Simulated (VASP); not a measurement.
# Cd2TeS (CuAu-ordered zincblende type (invented)) (P-4m2) in VASP: notebook

Runs on Cd2TeS (CuAu-ordered zincblende type (invented)). Level: PBEsol. Tasks: single point.

Program: VASP 6.6.1. These are calculated values, not measurements. Logs are shortened: lines on timing, memory, paths and dates and some standing lists are left out, and cuts for length are marked.

### 1 The cell of the first run

It takes space group P-4m2 (No. 115, tetragonal). Conventional cell: a = 4.339 Å, b = 4.339 Å, c = 6.102 Å, α = 90.00°, β = 90.00°, γ = 90.00°. S (site symmetry -4m2) has 4 Cd at 2.55 Å within 3.4 Å. Within 3.6 Å of Te (site symmetry -4m2) lie 4 Cd at 2.76 Å. Within 3.4 Å of Cd (site symmetry 2mm) lie 2 S at 2.55 Å and 2 Te at 2.76 Å.

### 2 Single point, PBEsol (strain hydro of -0.005, then relaxed in part)

The input, INCAR:

```
SYSTEM = Cd2TeS
ALGO = Normal
EDIFF = 1E-7
ENCUT = 520
GGA = PS
ISIF = 2
ISMEAR = 0
LASPH = .True.
LCHARG = .False.
LREAL = .False.
LWAVE = .False.
NBANDS = 26
NELM = 80
PREC = Accurate
SIGMA = 0.01
```

The input, KPOINTS:

```
k-points
0
Gamma
  6 6 6
  0 0 0
```

The input, POSCAR:

```
Cd2TeS
1.0
    4.3387825267      0.0000000000      0.0000000000
    0.0000000000      4.3387825267      0.0000000000
    0.0000000000      0.0000000000      6.1024881926
S Te Cd
1 1 2
Direct
    0.0000000000      0.0000000000      0.0000000000
    0.5000000000      0.5000000000      0.5000000000
    0.0000000000      0.5000000000      0.2196796451
    0.5000000000      0.0000000000      0.7803203549
```

Potentials or basis: VASP PAW PBE potentials, release 64 (S, Te, Cd).

The run is started by

```sh
cat potpaw_PBE.64/S/POTCAR potpaw_PBE.64/Te/POTCAR potpaw_PBE.64/Cd/POTCAR > POTCAR
mpirun -np 1 vasp_std > vasp.out
```

OUTCAR:

```text
SYSTEM = Cd2TeS
   EDIFF = 1E-7
   ENCUT = 520
   GGA = PS
   ISIF = 2
   ISMEAR = 0
   LASPH = .True.
   LREAL = .False.
   NELM = 80
   PREC = Accurate

 ion  position               nearest neighbor table
   1  0.000  0.000  0.000-   3 2.55   4 2.55   3 2.55   4 2.55
   2  0.500  0.500  0.500-   3 2.76   4 2.76   4 2.76   3 2.76
   3  0.000  0.500  0.220-   1 2.55   1 2.55   2 2.76   2 2.76
   4  0.500  0.000  0.780-   1 2.55   1 2.55   2 2.76   2 2.76

  LATTYP: Found a simple tetragonal cell.
 ALAT       =     4.3387825267
 C/A-ratio  =     1.4064978263

  Lattice vectors:

 A1 = (   4.3387825267,   0.0000000000,   0.0000000000)
 A2 = (   0.0000000000,   4.3387825267,   0.0000000000)
 A3 = (   0.0000000000,   0.0000000000,   6.1024881926)

Analysis of symmetry for initial positions (statically):
=====================================================================
 Subroutine PRICEL returns:
 Original cell was already a primitive cell.

 Routine SETGRP: Setting up the symmetry group for a
 simple tetragonal supercell.

 Subroutine GETGRP returns: Found  8 space group operations
 (whereof  8 operations were pure point group operations)
 out of a pool of 16 trial point group operations.

The static configuration has the point symmetry D_2d.

Analysis of symmetry for dynamics (positions and initial velocities):
=====================================================================
 Subroutine PRICEL returns:
 Original cell was already a primitive cell.

 Routine SETGRP: Setting up the symmetry group for a
 simple tetragonal supercell.

 Subroutine GETGRP returns: Found  8 space group operations
 (whereof  8 operations were pure point group operations)
 out of a pool of 16 trial point group operations.

The dynamic configuration has the point symmetry D_2d.

 Subroutine INISYM returns: Found  8 space group operations
 (whereof  8 operations are pure point group operations),
 and found     1 'primitive' translations

----------------------------------------------------------------------------------------

                                     Primitive cell

  volume of cell :     114.8795

  direct lattice vectors                    reciprocal lattice vectors
     4.338782527  0.000000000  0.000000000     0.230479402  0.000000000  0.000000000
     0.000000000  4.338782527  0.000000000     0.000000000  0.230479402  0.000000000
     0.000000000  0.000000000  6.102488193     0.000000000  0.000000000  0.163867585

  length of vectors
     4.338782527  4.338782527  6.102488193     0.230479402  0.230479402  0.163867585

  position of ions in fractional coordinates (direct lattice)
     0.000000000  0.000000000  0.000000000
     0.500000000  0.500000000  0.500000000
     0.000000000  0.500000000  0.219679645
     0.500000000  0.000000000  0.780320355

  ion indices of the primitive-cell ions
   primitive index   ion index
                 1           1
                 2           2
                 3           3
                 4           4

----------------------------------------------------------------------------------------

 KPOINTS: k-points

Automatic generation of k-mesh.
 Grid dimensions read from file:
 generate k-points for:    6    6    6

 Generating k-lattice:

  Cartesian coordinates                     Fractional coordinates (reciprocal lattice)
     0.038413234  0.000000000  0.000000000     0.166666667  0.000000000  0.000000000
     0.000000000  0.038413234  0.000000000     0.000000000  0.166666667  0.000000000
     0.000000000  0.000000000  0.027311264     0.000000000  0.000000000  0.166666667

  Length of vectors
     0.038413234  0.038413234  0.027311264

  Shift w.r.t. Gamma in fractional coordinates (k-lattice)
     0.000000000  0.000000000  0.000000000

 Subroutine IBZKPT returns following result:
 ===========================================

 Found     40 irreducible k-points:

 Following reciprocal coordinates:
            Coordinates               Weight
  0.000000  0.000000  0.000000      1.000000
  0.166667  0.000000  0.000000      4.000000
  0.333333  0.000000  0.000000      4.000000
  0.500000  0.000000  0.000000      2.000000
  0.166667  0.166667  0.000000      4.000000
  0.333333  0.166667  0.000000      8.000000
[... 16 lines left out ...]
  0.333333  0.000000  0.333333      8.000000
  0.500000  0.000000  0.333333      4.000000
 [... further k-points ...]
   k-points           NKPTS =     40   k-points in BZ     NKDIM =     40   number of bands    NBANDS=     26
   number of dos      NEDOS =    301   number of ions     NIONS =      4
   total plane-waves  NPLWV =  49152
   dimension x,y,z NGX =    32 NGY =   32 NGZ =   48
   dimension x,y,z NGXF=    64 NGYF=   64 NGZF=   96
   ions per type =               1   1   2
   NGX,Y,Z   is equivalent  to a cutoff of  12.26, 12.26, 13.08 a.u.
   NGXF,Y,Z  is equivalent  to a cutoff of  24.52, 24.52, 26.15 a.u.
 SYSTEM =  Cd2TeS
   PREC   = accura    normal or accurate (medium, high low for compatibility)
   ISTART =      0    job   : 0-new  1-cont  2-samecut
   ICHARG =      2    charge: 1-file 2-atom 10-const
   ISPIN  =      1    spin polarized calculation?
   LNONCOLLINEAR =      F non collinear calculations
   LSORBIT =      F    spin-orbit coupling
   LASPH  =      T    aspherical Exc in radial PAW
   ENCUT  =  520.0 eV  38.22 Ry    6.18 a.u.   8.07  8.07 11.35*2*pi/ulx,y,z
   NELM   =     80;   NELMIN=  2; NELMDL= -5     # of ELM steps
   EDIFF  = 0.1E-06   stopping-criterion for ELM
   LREAL  =      F    real-space projection
   EDIFFG = 0.1E-05   stopping-criterion for IOM
   NSW    =      0    number of steps for IOM
   IBRION =     -1    ionic relax: 0-MD 1-quasi-New 2-CG
   NFREE  =      0    steps in history (QN), initial steepest desc. (CG)
   ISIF   =      2    stress and relaxation
   ISYM   =      2    0-nonsym 1-usesym 2-fastsym
   POTIM  = 0.5000    time-step for ionic-motion
   TEBEG  =    0.0;   TEEND  =   0.0 temperature during run
   PSTRESS=    0.0 pullay stress
   NELECT =      36.0000    total number of electrons
   NUPDOWN=      -1.0000    fix difference up-down
   EMIN   =  10.00;   EMAX   =-10.00  energy-range for DOS
   EFERMI =   0.00;   METHOD = LEGACY
   ISMEAR =     0;   SIGMA  =   0.01  broadening in eV -4-tet -1-fermi 0-gaus
   EFERMI_NEDOS =   21; number of points for ismear=-14 and -15
   IALGO  =     38    algorithm
   IMIX   =      4    mixing-type and parameters
     AMIX     =   0.40;   BMIX     =  1.00
     AMIX_MAG =   1.60;   BMIX_MAG =  1.00
  volume/ion in A,a.u.               =      28.72       193.81
  Fermi-wavevector in a.u.,A,eV,Ry     =   1.111974  2.101327 16.823426  1.236487
  Thomas-Fermi vector in A             =   2.248543
   LORBIT       =      0    0 simple, 1 ext, 2 COOP (PROOUT), +10 PAW based schemes
   GGA     = PS    functional components
   LHFCALC =     F    Hartree Fock is set to
   AEXX    =    0.0000 exact exchange contribution
   IVDW    =     0    specifies the selected vdW correction
   LEPSILON=     F    determine dielectric tensor
   LRPA    =     F    only Hartree local field effects (RPA)
 non-spin polarized calculation
 Gauss-broadening in eV      SIGMA  =   0.01
  energy-cutoff  :      520.00
  volume of cell :      114.88
 maximum number of plane-waves:      3152
   NGX = 17   NGY = 17   NGZ = 23

 number of electron      35.9999980 magnetization

 Free energy of the ion-electron system (eV)
  ---------------------------------------------------
  ext. energy  EPLUGINS =         0.00000000
  ---------------------------------------------------
  free energy    TOTEN  =       -12.14337762 eV

  energy without entropy =      -12.14337762  energy(sigma->0) =      -12.14337762

 E-fermi :   2.2431     XC(G=0):  -9.1588

 val. band max:        2.1437876809   @ k =   0.0000   0.0000   0.0000
 cond. band min:       2.5991427578   @ k =   0.0000   0.0000   0.0000
 fundamental gap:      0.4553550769
 Fermi energy:         2.2431366305

 k-point     1 :       0.0000    0.0000    0.0000
  band No.  band energies     occupation
      1     -10.4969      2.00000
      2      -8.8017      2.00000
      3      -6.1274      2.00000
      4      -6.1274      2.00000
      5      -6.1112      2.00000
      6      -5.9397      2.00000
[... 18 lines left out ...]
     25      10.7657      0.00000
     26      10.9700      0.00000

 k-point     2 :       0.1667    0.0000    0.0000
  band No.  band energies     occupation
      1     -10.4548      2.00000
      2      -8.7664      2.00000
      3      -6.1136      2.00000
      4      -6.0852      2.00000
      5      -6.0748      2.00000
      6      -5.9461      2.00000
[... 18 lines left out ...]
     25      10.2692      0.00000
     26      10.6448      0.00000

 k-point     3 :       0.3333    0.0000    0.0000
  band No.  band energies     occupation
      1     -10.3698      2.00000
      2      -8.6921      2.00000
      3      -6.0793      2.00000
      4      -6.0371      2.00000
      5      -5.9672      2.00000
      6      -5.9307      2.00000
[... 18 lines left out ...]
     25       9.5432      0.00000
     26       9.6666      0.00000

 k-point     4 :       0.5000    0.0000    0.0000
  band No.  band energies     occupation
      1     -10.3269      2.00000
      2      -8.6529      2.00000
      3      -6.0533      2.00000
      4      -6.0216      2.00000
      5      -5.9686      2.00000
      6      -5.9629      2.00000
[... 18 lines left out ...]
     25       8.8170      0.00000
     26       8.8190      0.00000
[... 496 lines left out ...]
      1     -10.4294      2.00000
      2      -8.7778      2.00000
      3      -6.0796      2.00000
      4      -6.0778      2.00000
      5      -5.9834      2.00000
      6      -5.9396      2.00000
[... 18 lines left out ...]
     25       8.7610      0.00000
     26       9.6549      0.00000

 k-point    23 :       0.3333    0.0000    0.3333
  band No.  band energies     occupation
      1     -10.3596      2.00000
      2      -8.6930      2.00000
      3      -6.0713      2.00000
      4      -6.0513      2.00000
      5      -5.9895      2.00000
      6      -5.9763      2.00000
[... 18 lines left out ...]
     25       8.7367      0.00000
     26       9.2964      0.00000

 k-point    24 :       0.5000    0.0000    0.3333
  band No.  band energies     occupation
      1     -10.3245      2.00000
      2      -8.6503      2.00000
      3      -6.0669      2.00000
      4      -6.0372      2.00000
      5      -5.9952      2.00000
      6      -5.9886      2.00000
[... 18 lines left out ...]
     25       8.9767      0.00000
     26       9.6334      0.00000

 [... further k-points ...]
[... 5 lines left out ...]
  --------------------------------------------------------------------------------------
  -------------------------------------------------------------------------------------
  Total        0.7708096      0.7708096      0.7188709      0.0000000      0.0000000     -0.0000000
  in kB       10.7501608     10.7501608     10.0257945      0.0000000      0.0000000     -0.0000000
  external PRESSURE =      10.5087054 kB  Pullay stress =       0.0000000 kB

 VOLUME and BASIS-vectors are now :
 -----------------------------------------------------------------------------
  energy-cutoff  :      520.00
  volume of cell :      114.88
      direct lattice vectors                 reciprocal lattice vectors
     4.338782527  0.000000000  0.000000000     0.230479402  0.000000000  0.000000000
     0.000000000  4.338782527  0.000000000     0.000000000  0.230479402  0.000000000
     0.000000000  0.000000000  6.102488193     0.000000000  0.000000000  0.163867585

 POSITION                                       TOTAL-FORCE (eV/Angst)
 -----------------------------------------------------------------------------------
      0.00000      0.00000      0.00000        -0.000000      0.000000      0.000000
      2.16939      2.16939      3.05124        -0.000000     -0.000000      0.000000
      0.00000      2.16939      1.34059        -0.000000      0.000000      0.013595
      2.16939      0.00000      4.76190         0.000000      0.000000     -0.013595
 -----------------------------------------------------------------------------------
    total drift:                                0.000000      0.000000      0.000000

  FREE ENERGIE OF THE ION-ELECTRON SYSTEM (eV)
  ---------------------------------------------------
  free  energy   TOTEN  =       -12.1433776154 eV

  energy  without entropy=      -12.1433776154  energy(sigma->0) =      -12.14337762
```

It took 55 s on 1 thread of AMD EPYC 9R45 (Zen 5), shared host; peak memory 0.25 GiB.

What came out:

| Quantity | Value |
| --- | --- |
| Free energy | -12.1434 eV |
| Pressure | 1.1 GPa |
| Largest force | 0.014 eV/Å |
| Band gap on the k mesh | 0.46 eV |

Forces on the atoms (eV/Å):
```
S    0.000  0.000  0.000
Te   0.000  0.000  0.000
Cd   0.000  0.000  0.014
Cd   0.000  0.000 -0.014
```

Levels at points of the mesh, in eV from the valence-band top:
```csv
k point,band 16,band 17,band 18,band 19,band 20,band 21
"(0.00, 0.00, 0.00)",-0.24,0.00,0.00,0.46,2.91,3.11
"(0.50, 0.00, 0.00)",-2.30,-1.68,-0.32,2.99,3.78,4.65
"(0.50, 0.50, 0.00)",-2.08,-2.08,-1.72,2.36,2.92,3.16
"(0.00, 0.00, 0.50)",-1.94,-0.63,-0.63,2.85,3.02,3.77
"(0.50, 0.00, 0.50)",-1.07,-0.91,-0.27,1.57,2.63,5.53
"(0.50, 0.50, 0.50)",-2.51,-2.51,-2.38,4.38,4.38,4.44
```

Caveat: the cell differs from its parent crystal (strain hydro of -0.005, then relaxed in part); the PAW data sets were made with another functional, which shifts forces and pressure a little; spin-orbit coupling is left out, which moves the levels of the heavy elements.

### 3 Single point, PBEsol

This run uses another cell than the first one, of 29.16 Å³/atom.

The input, INCAR:

```
ALGO = Normal
EDIFF = 1E-6
ENCUT = 520
GGA = PS
ISIF = 2
ISMEAR = 0
LASPH = True
LCHARG = True
LELF = True
LREAL = False
LVHAR = True
LWAVE = False
NBANDS = 26
NELM = 80
PREC = Accurate
SIGMA = 0.01
```

The input, KPOINTS:

```
k-points
0
Gamma
  8 8 6
```

The input, POSCAR:

```
Cd2TeS
1.0
    4.3605854540      0.0000000000      0.0000000000
    0.0000000000      4.3605854540      0.0000000000
    0.0000000000      0.0000000000      6.1331539624
S Te Cd
1 1 2
Direct
    0.0000000000      0.0000000000      0.0000000000
    0.5000000000      0.5000000000      0.5000000000
    0.0000000000      0.5000000000      0.2199417783
    0.5000000000      0.0000000000      0.7800582217
```

Potentials or basis: VASP PAW PBE potentials, release 64 (S, Te, Cd).

The run is started by

```sh
cat potpaw_PBE.64/S/POTCAR potpaw_PBE.64/Te/POTCAR potpaw_PBE.64/Cd/POTCAR > POTCAR
mpirun -np 1 vasp_std > vasp.out
```

Run time: 81 s. Hardware: 1 thread of AMD EPYC 9R45 (Zen 5), shared host; peak memory 0.3 GiB.

Results (log left out):

```
Free energy            : -12.1542 eV
Pressure               : 0.3 GPa
Largest force          : 0.014 eV/Å
Band gap on the k mesh : 0.43 eV
```

Forces in eV/Å, atoms in the order of the input:
```
S    0.000  0.000  0.000
Te   0.000  0.000  0.000
Cd   0.000  0.000  0.014
Cd   0.000  0.000 -0.014
```

Levels at points of the mesh, in eV from the valence-band top:
```tsv
k point	band 15	band 16	band 17	band 18	band 19	band 20	band 21	band 22
(0.00, 0.00, 0.00)	-2.27	-0.24	0.00	0.00	0.43	2.93	3.11	5.29
(0.50, 0.00, 0.00)	-2.31	-2.25	-1.64	-0.31	2.97	3.73	4.66	5.02
(0.50, 0.50, 0.00)	-2.42	-2.02	-2.02	-1.68	2.40	2.95	3.16	3.16
(0.00, 0.00, 0.50)	-1.89	-1.89	-0.61	-0.61	2.85	2.99	3.76	3.85
(0.50, 0.00, 0.50)	-1.62	-1.04	-0.89	-0.26	1.57	2.60	5.54	5.68
(0.50, 0.50, 0.50)	-2.64	-2.45	-2.45	-2.31	4.34	4.34	4.46	5.05
```

Caveat: the PAW data sets were made with another functional, which shifts forces and pressure a little; spin-orbit coupling is left out, which moves the levels of the heavy elements.
